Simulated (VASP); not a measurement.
These are PBE GGA, VASP's PBE PAW potentials (set 64) (plane waves; VASP) values and carry that method's errors.

A VASP calculation is set up with these files.

### POSCAR
```
MgO
1
    0.0000000000     2.1234462331     2.1022117708
    2.1022117708     0.0000000000     2.1022117708
    2.1022117708     2.1234462331     0.0000000000
Mg O
1 1
Direct
  0.0000000000   0.0000000000   0.0000000000
  0.5000000000   0.5000000000   0.5000000000
```

### KPOINTS
```
Automatic mesh
0
Gamma
10 10 10
0 0 0
```

INCAR:
```
SYSTEM = MgO
PREC = Accurate
ENCUT = 600
EDIFF = 1E-7
NELM = 100
ALGO = Normal
LREAL = .FALSE.
LASPH = .TRUE.
ISMEAR = 0
SIGMA = 0.05
GGA = PE
LWAVE = .FALSE.
LCHARG = .FALSE.
ISIF = 2
```

POTCAR, in this order: Mg O (PBE.64 set). Program: vasp_std.

### Question
Predict the energy per atom (σ→0), pressure, band gap (on the k-mesh).

### Answer

The energy per atom (σ→0) is -5.955 eV/atom. The band gap (on the k-mesh) is 4.67 eV. The pressure is 2.97 GPa.

### OSZICAR
```
...
DAV:   6    -0.119304279144E+02    0.15379E+01   -0.10089E+01  1632   0.225E+01    0.228E+00
DAV:   7    -0.119156891553E+02    0.14739E-01   -0.45876E-02  1768   0.265E+00    0.132E+00
DAV:   8    -0.119101216460E+02    0.55675E-02   -0.25040E-02  1688   0.242E+00    0.159E-01
DAV:   9    -0.119100215491E+02    0.10010E-03   -0.44671E-04  2384   0.191E-01    0.728E-02
DAV:  10    -0.119101282323E+02   -0.10668E-03   -0.13001E-04  1696   0.124E-01    0.542E-03
DAV:  11    -0.119101283780E+02   -0.14571E-06   -0.77835E-07  2416   0.870E-03    0.296E-03
DAV:  12    -0.119101283178E+02    0.60118E-07   -0.40642E-07  1768   0.588E-03
   1 F= -.11910128E+02 E0= -.11910128E+02  d E =-.657977E-12
```

The compound is MgO in the rock salt structure. This cell was strained or had an atom moved on purpose.
